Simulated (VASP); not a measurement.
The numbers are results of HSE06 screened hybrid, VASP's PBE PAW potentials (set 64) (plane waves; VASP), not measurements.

The input files of a VASP run:

**INCAR**
```
! general
SYSTEM  =Ga36N35O
PREC    =Normal
ENCUT   =400   ! plane-wave cut-off (eV)
LREAL   =Auto
LASPH   =.TRUE.
ISYM    =0

! electronic loop
EDIFF   =1E-5   ! SCF stop (eV)
NELM    =50   ! most electronic steps
NELMIN  =4
ALGO    =Normal
LMAXMIX =4

! smearing
ISMEAR  =0   ! Gaussian
SIGMA   =0.05   ! width (eV)

! functional
GGA     =PE
LHFCALC =.TRUE.
AEXX    =0.25
HFSCREEN=0.2   ! 1/Angstrom
PRECFOCK=Fast

! spin
ISPIN   =2
NUPDOWN =1

! ions
ISIF    =0

! output
LWAVE   =.FALSE.
LCHARG  =.FALSE.
LORBIT  =10
```

### KPOINTS
```
K-points
0
gamma
 1 1 1
```

File POSCAR:
```
Ga36N35O
10.5595630
  0.9219312728   0.0000000000   0.0000000000
 -0.4609656364   0.7984157859   0.0000000000
  0.0000000000   0.0000000000   0.9999999690
Ga N O
36 35 1
Cart
  0.1530703313   0.0880361409   0.2490624580
 -0.0006017369   0.1770399991   0.5004088165
  0.1530636413   0.0883980748   0.7502136135
 -0.0000385482   0.1772348647   0.9995330661
 -0.0005350046   0.3540424493   0.2490608521
 -0.1538897475   0.4436325778   0.4996604867
 -0.0005983174   0.3543679792   0.7503162538
 -0.1536410020   0.4436845799   0.9995839466
 -0.1536438383   0.6207168272   0.2494713959
 -0.3073828966   0.7094517212   0.4996294341
 -0.1537750717   0.6209871197   0.7498703267
 -0.3071994235   0.7094589530   0.9995607776
  0.4618255478   0.0882117670   0.2489929850
  0.3071934240   0.1709102253   0.5019391763
  0.4615070770   0.0886156523   0.7502827289
  0.3073286369   0.1768650354   0.9994665924
  0.3073338818   0.3546654155   0.2418608635
  0.1477047201   0.4468582674   0.5020103196
  0.3070629611   0.3548449281   0.7507737470
  0.1532628020   0.4436795225   0.9994717699
  0.1537591235   0.6215321539   0.2490596550
 -0.0002691744   0.7096770973   0.4996253623
  0.1535297157   0.6216163083   0.7503641330
 -0.0002450734   0.7095519888   0.9995706188
  0.7684025820   0.0884260300   0.2493890805
  0.6151817242   0.1770255301   0.5003826906
  0.7682487484   0.0887177531   0.7501950666
  0.6148361837   0.1772613570   0.9995798527
  0.6153331154   0.3540263998   0.2490309921
  0.4662258638   0.4464846145   0.5019793984
  0.6149670797   0.3544670519   0.7503635584
  0.4613245497   0.4436546456   0.9994809289
  0.4607664593   0.6214140372   0.2491114666
  0.3072459968   0.7101760256   0.5005030230
  0.4606266624   0.6214700766   0.7502969020
  0.3072733275   0.7097321715   0.9995623280
  0.1535117547   0.0894146134   0.4375650171
  0.0000951900   0.1770902194   0.1879128825
  0.1538129673   0.0885885027   0.9381921203
 -0.0000242095   0.1773565612   0.6882192137
  0.0004690162   0.3542876544   0.4375581389
 -0.1535611730   0.4433472376   0.1880235384
  0.0000880815   0.3548153502   0.9382545667
 -0.1537809746   0.4434767675   0.6877631810
 -0.1537610631   0.6209094836   0.4378704016
 -0.3073182017   0.7093347923   0.1880479613
 -0.1536862629   0.6209073573   0.9379471261
 -0.3075618348   0.7096067835   0.6877111233
  0.4609929696   0.0895664690   0.4375227063
  0.3073907417   0.1771694308   0.1892139832
  0.4609095147   0.0887067164   0.9382154891
  0.3072156674   0.1781267099   0.6876609883
  0.1536710121   0.4433389189   0.1892165033
  0.3072805509   0.3547383391   0.9388053527
  0.1540168152   0.4432741447   0.6877256218
  0.1542670407   0.6206517025   0.4375413292
 -0.0000547518   0.7094813510   0.1880355798
  0.1535344058   0.6207784913   0.9382765808
 -0.0001196640   0.7098275426   0.6877339796
  0.7682779696   0.0885399147   0.4377806223
  0.6148232663   0.1771070697   0.1878765271
  0.7683396730   0.0886275100   0.9381030218
  0.6146167717   0.1774524199   0.6882077606
  0.6137460740   0.3542360337   0.4375454347
  0.4610444174   0.4432635537   0.1892356717
  0.6145415752   0.3548542434   0.9382787763
  0.4601822800   0.4431014995   0.6877219585
  0.4600180835   0.6203786322   0.4375980426
  0.3073047595   0.7095073901   0.1878659058
  0.4609378259   0.6207133814   0.9382266081
  0.3071109815   0.7096811107   0.6883214398
  0.3069945172   0.3548200199   0.4370568543
```

POTCAR, in this order: Ga N O (PBE.64 set). Program: vasp_gam. Read from the step before: WAVECAR. The INCAR's line for the spin-polarised start is left out here.

Output of the run:

OSZICAR:
```
       N       E                     dE             d eps       ncg     rms          rms(c)
DAV:   1    -0.526351569617E+03   -0.52635E+03   -0.22463E+01   736   0.123E+01    0.950E+00
DAV:   2    -0.526516089636E+03   -0.16452E+00   -0.72593E-01   848   0.143E+00    0.655E+00
DAV:   3    -0.526466526759E+03    0.49563E-01   -0.20582E-02   864   0.386E-01    0.381E+00
DAV:   4    -0.526446484615E+03    0.20042E-01   -0.16775E-02   840   0.238E-01    0.215E+00
DAV:   5    -0.526440349489E+03    0.61351E-02   -0.38628E-03   848   0.124E-01    0.120E+00
DAV:   6    -0.526438179468E+03    0.21700E-02   -0.13130E-03   848   0.841E-02    0.661E-01
DAV:   7    -0.526437439022E+03    0.74045E-03   -0.30208E-04   848   0.445E-02    0.368E-01
DAV:   8    -0.526437197059E+03    0.24196E-03   -0.14078E-04   848   0.295E-02    0.203E-01
DAV:   9    -0.526437123973E+03    0.73086E-04   -0.38031E-05   664   0.143E-02    0.112E-01
DAV:  10    -0.526437102644E+03    0.21328E-04   -0.14121E-05   472   0.972E-03    0.613E-02
DAV:  11    -0.526437098751E+03    0.38937E-05   -0.79938E-06   440   0.578E-03
   1 F= -.52643710E+03 E0= -.52643710E+03  d E =-.121855E-15  mag=     1.0000
```

### OUTCAR
```
------------------------ aborting loop because EDIFF is reached ----------------------------------------
  volume of cell :      866.69
      direct lattice vectors                 reciprocal lattice vectors
     9.735191357  0.000000000  0.000000000     0.102720117  0.059305496  0.000000000
    -4.867595678  8.430921791  0.000000000     0.000000000  0.118610992  0.000000000
     0.000000000  0.000000000 10.559562673     0.000000000  0.000000000  0.094700892
  FREE ENERGIE OF THE ION-ELECTRON SYSTEM (eV)
  ---------------------------------------------------
  free  energy   TOTEN  =      -526.4370987507 eV

  energy  without entropy=     -526.4370987507  energy(sigma->0) =     -526.43709875

  exchange ACFDT corr.  =         0.00000000  see jH, gK, PRB 81, 115126

 total charge

# of ion       s       p       d       tot
------------------------------------------
    1        1.016   1.395   0.384   2.795
    2        1.016   1.392   0.383   2.790
    3        1.016   1.387   0.380   2.783
    4        1.016   1.392   0.383   2.791
    5        1.016   1.395   0.384   2.795
    6        1.018   1.381   0.376   2.775
    7        1.017   1.387   0.380   2.784
    8        1.016   1.392   0.382   2.791
    9        1.015   1.393   0.383   2.792
   10        1.018   1.381   0.376   2.775
   11        1.016   1.389   0.381   2.785
   12        1.016   1.392   0.382   2.790
   13        1.016   1.395   0.384   2.795
   14        1.021   1.326   0.371   2.718
   15        1.016   1.387   0.380   2.783
   16        1.016   1.388   0.381   2.785
   17        1.017   1.341   0.378   2.737
   18        1.021   1.326   0.371   2.719
   19        1.015   1.394   0.384   2.794
   20        1.016   1.388   0.381   2.786
   21        1.016   1.395   0.384   2.795
   22        1.018   1.381   0.376   2.775
   23        1.017   1.387   0.380   2.784
   24        1.016   1.392   0.382   2.790
   25        1.016   1.394   0.383   2.793
   26        1.016   1.392   0.383   2.790
   27        1.017   1.394   0.383   2.794
   28        1.016   1.393   0.383   2.792
   29        1.016   1.395   0.384   2.795
   30        1.021   1.326   0.371   2.718
   31        1.016   1.387   0.380   2.784
   32        1.016   1.388   0.381   2.785
   33        1.016   1.395   0.384   2.795
   34        1.016   1.392   0.383   2.790
   35        1.016   1.387   0.380   2.783
   36        1.016   1.392   0.382   2.791
   37        1.237   2.447   0.000   3.685
   38        1.233   2.454   0.000   3.687
   39        1.234   2.452   0.000   3.685
   40        1.233   2.453   0.000   3.686
   41        1.237   2.447   0.000   3.685
   42        1.233   2.452   0.000   3.686
   43        1.234   2.452   0.000   3.686
   44        1.234   2.450   0.000   3.683
   45        1.235   2.450   0.000   3.684
   46        1.233   2.452   0.000   3.686
   47        1.233   2.453   0.000   3.686
   48        1.234   2.450   0.000   3.683
   49        1.237   2.447   0.000   3.685
   50        1.235   2.451   0.000   3.686
   51        1.234   2.452   0.000   3.685
   52        1.235   2.448   0.000   3.683
   53        1.235   2.451   0.000   3.686
   54        1.233   2.451   0.000   3.684
   55        1.235   2.448   0.000   3.684
   56        1.237   2.447   0.000   3.685
   57        1.233   2.453   0.000   3.686
   58        1.233   2.452   0.000   3.686
   59        1.234   2.450   0.000   3.683
   60        1.234   2.451   0.000   3.685
   61        1.233   2.454   0.000   3.687
   62        1.233   2.453   0.000   3.686
   63        1.233   2.452   0.000   3.686
   64        1.237   2.447   0.000   3.685
   65        1.235   2.451   0.000   3.686
   66        1.234   2.452   0.000   3.686
   67        1.235   2.448   0.000   3.683
   68        1.237   2.447   0.000   3.685
   69        1.233   2.454   0.000   3.687
   70        1.233   2.452   0.000   3.686
   71        1.233   2.452   0.000   3.686
   72        1.592   3.476   0.000   5.068
--------------------------------------------------
tot         81.395 139.066  13.705 234.166

 magnetization (x)

# of ion       s       p       d       tot
------------------------------------------
    1        0.007  -0.001  -0.000   0.006
    2        0.007  -0.001  -0.000   0.006
    3        0.008  -0.000  -0.000   0.008
    4        0.007  -0.000  -0.000   0.007
    5        0.007  -0.001  -0.000   0.006
    6        0.012  -0.000  -0.000   0.011
    7        0.008  -0.000  -0.000   0.008
    8        0.007  -0.000  -0.000   0.006
    9        0.006  -0.001  -0.000   0.005
   10        0.012  -0.000  -0.000   0.011
   11        0.007  -0.000  -0.000   0.007
   12        0.007  -0.000  -0.000   0.006
   13        0.007  -0.001  -0.000   0.006
...
```
(Selected blocks of OUTCAR.)

The supercell is sampled at Γ alone, which is coarse: total energies, pressure and levels can be off, energies of defects by several tenths of an eV. The run has a spin-polarised start.

The cell is a supercell of wurtzite GaN, the stable phase, with one N replaced by O, in the neutral state. The cell's shape comes from a PBE relaxation.
